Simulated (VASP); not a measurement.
```yaml
crystal:
  lattice:
    - [-1.60167, 1.64981, 2.50234]
    - [1.60167, -1.64981, 2.50234]
    - [1.60167, 1.64981, -2.50234]
  atoms:
    - { symbol: In, position: [0.00000, 0.00000, 0.00000] }
```

The base run (VASP): PBE GGA, plane waves, VASP's PBE PAW potentials (set 64). Run with 400 eV cut-off, 14×14×14 Γ-centred mesh, first-order Methfessel-Paxton smearing of 0.10 eV, potentials In_d.

One setting is varied; ΔE counts from the most expensive setting. The base run took about 30 core-seconds. The timings are rough (shared machines, no repeats); factors under 2 mean little.

The pressure holds a Pulay error that falls with the cut-off, as the column shows.

```json
[
 {"setting": "ENCUT = 150", "cost over the base run": "?", "electronic steps": "10", "ΔE (meV/atom)": "?", "pressure (GPa)": "?"},
 {"setting": "ENCUT = 200", "cost over the base run": "about 1/3", "electronic steps": "9", "ΔE (meV/atom)": "105.4", "pressure (GPa)": "-19.57"},
 {"setting": "base run", "cost over the base run": "reference", "electronic steps": "10", "ΔE (meV/atom)": "-0.1", "pressure (GPa)": "1.40"},
 {"setting": "ENCUT = 450", "cost over the base run": "within a factor of 2", "electronic steps": "10", "ΔE (meV/atom)": "-0.3", "pressure (GPa)": "1.49"},
 {"setting": "ENCUT = 600", "cost over the base run": "within a factor of 2", "electronic steps": "10", "ΔE (meV/atom)": "0.0", "pressure (GPa)": "1.47"},
 {"setting": "ENCUT = 700", "cost over the base run": "about 2 times", "electronic steps": "10", "ΔE (meV/atom)": "0.0", "pressure (GPa)": "1.48"},
 {"setting": "ENCUT = 800", "cost over the base run": "about 2 times", "electronic steps": "11", "ΔE (meV/atom)": "0.0", "pressure (GPa)": "1.46"}
]
```

What belongs in the gaps?

- ENCUT = 150, cost over the base run: about 1/4
- ENCUT = 150, ΔE (meV/atom): 4141.3
- ENCUT = 150, pressure (GPa): -272.09

Left out are runs that failed, have no time on record or changed the cell.

The compound is In in the bct structure. The cell was not relaxed at this level, it is distorted from the ideal structure.
